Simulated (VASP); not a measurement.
VASP runs on MnAs (space group P6_3/mmc) share one base input (PBE GGA, plane waves, VASP's PBE PAW potentials (set 64)) and change the settings named in each case.

### INCAR
```
ALGO=Normal
ISPIN=2   # spin-polarised
PREC=Accurate
LMAXMIX=4   # l cut-off of mixed one-centre charges
LWAVE=F
SIGMA=0.05
GGA=PE
ENCUT=300   # plane-wave cut-off (eV)
SYSTEM=MnAs
MAGMOM=2*3.5 2*0.0
LORBIT=11
ISMEAR=0   # Gaussian
ISIF=2   # forces and stress, cell fixed
LCHARG=F
LASPH=T   # aspherical one-centre terms
NELM=100   # most electronic steps
EDIFF=1E-6   # SCF stop (eV)
LREAL=F   # projection in real space or not
```

File KPOINTS:
```
Automatic mesh
0
Gamma
5 5 3
0 0 0
```

### POSCAR
```
MnAs
1
    1.8600000000    -3.2216140000     0.0000000000
    1.8600000000     3.2216140000     0.0000000000
    0.0000000000     0.0000000000     5.7000000000
Mn As
2 2
Direct
  0.0000000000   0.0000000000   0.5000000000
  0.0000000000   0.0000000000   0.0000000000
  0.3333330000   0.6666670000   0.2500000000
  0.6666670000   0.3333330000   0.7500000000
```

POTCAR, in this order: Mn_pv As (PBE.64 set). Program: vasp_std.

```json
[
 {"change": "base run", "E(σ→0) (eV/atom)": "-7.0489", "pressure (GPa)": "-3.04", "−TS (eV)": "-0.0056"},
 {"change": "GGA removed, POTCAR Mn_pv As (LDA.64 set)", "E(σ→0) (eV/atom)": "(withheld)", "pressure (GPa)": "(withheld)", "−TS (eV)": "(withheld)"},
 {"change": "GGA_COMPAT = .FALSE., ISPIN removed, ISYM = 0, LNONCOLLINEAR = .TRUE., LSORBIT = .TRUE., MAGMOM = 0.0 0.0 3.5 0.0 0.0 3.5 0.0 0.0 0.0 0.0 0.0 0.0, program vasp_ncl", "E(σ→0) (eV/atom)": "-7.0621", "pressure (GPa)": "-2.93", "−TS (eV)": "-0.0056"},
 {"change": "KPOINTS 3×3×2 Γ-centred mesh", "E(σ→0) (eV/atom)": "(withheld)", "pressure (GPa)": "(withheld)", "−TS (eV)": "(withheld)"}
]
```

Question: Complete the blanks.

Answer: 
- KPOINTS 3×3×2 Γ-centred mesh, E(σ→0) (eV/atom): -7.0347
- KPOINTS 3×3×2 Γ-centred mesh, pressure (GPa): -5.77
- KPOINTS 3×3×2 Γ-centred mesh, −TS (eV): -0.0042
- GGA removed, POTCAR Mn_pv As (LDA.64 set), E(σ→0) (eV/atom): -7.7242
- GGA removed, POTCAR Mn_pv As (LDA.64 set), pressure (GPa): -14.62
- GGA removed, POTCAR Mn_pv As (LDA.64 set), −TS (eV): -0.0046

Energies of different potentials or functionals have different zeros. At this cut-off the stress carries a Pulay error, which pulls relaxed volumes low. The moments were started parallel, and other spin orders were not tried in this run.

The structure is a typed MnAs crystal (P6_3/mmc). The cell was not relaxed at this level, and it may have been scaled.
